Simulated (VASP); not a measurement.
TiMoSe3, 5 atoms in the cell. Symmetry: P4/mmm, No. 123, tetragonal system. Conventional cell: a = 4.512 Å, b = 4.512 Å, c = 4.694 Å, α = 90.00°, β = 90.00°, γ = 90.00°. Around Ti (site symmetry 4/mmm) lie 12 Se at 3.19 to 3.26 Å. Mo (site symmetry 4/mmm) has 6 Se at 2.26 to 2.35 Å as nearest neighbours. Se (site symmetry 4/mmm) is surrounded by 2 Mo at 2.35 Å. Around Se (site symmetry mmm) lie 2 Mo at 2.26 Å. The cell was built by a generator and needn't be a form met in nature.

| Quantity | Value |
| --- | --- |
| Program | VASP 6.6.1 |
| Task | relaxation of cell and atoms |
| Functional | PBE |
| Potentials or basis | VASP PAW PBE potentials, release 64 (Ti_sv, Mo_sv, Se) |
| Cutoff | 520 eV |
| k mesh | 3 × 3 × 3 |
| Occupations | gaussian, width 0.15 eV |
| Spin | no spin polarisation |
| Further INCAR settings | PREC = Normal; ALGO = Fast; EDIFF = 0.0001; IBRION = 2; EDIFFG = -0.08; NSW = 24; ISIF = 3 |

Potentials or basis: VASP PAW PBE potentials, release 64 (Ti_sv, Mo_sv, Se).

The run is started by

```console
$ cat potpaw_PBE.64/Ti_sv/POTCAR potpaw_PBE.64/Mo_sv/POTCAR potpaw_PBE.64/Se/POTCAR > POTCAR
$ mpirun -np 1 vasp_std > vasp.out
```

Hardware: 1 thread of Intel(R) Xeon(R) 6975P-C (Granite Rapids) (shared host).

Task: Estimate the wall time of this run.

Result: Wall time 2.7 min on 1 thread of Intel(R) Xeon(R) 6975P-C (Granite Rapids), with other jobs on the host, peak memory 0.17 GiB. Counts: scf iterations 326, k points 6, ion steps 8.
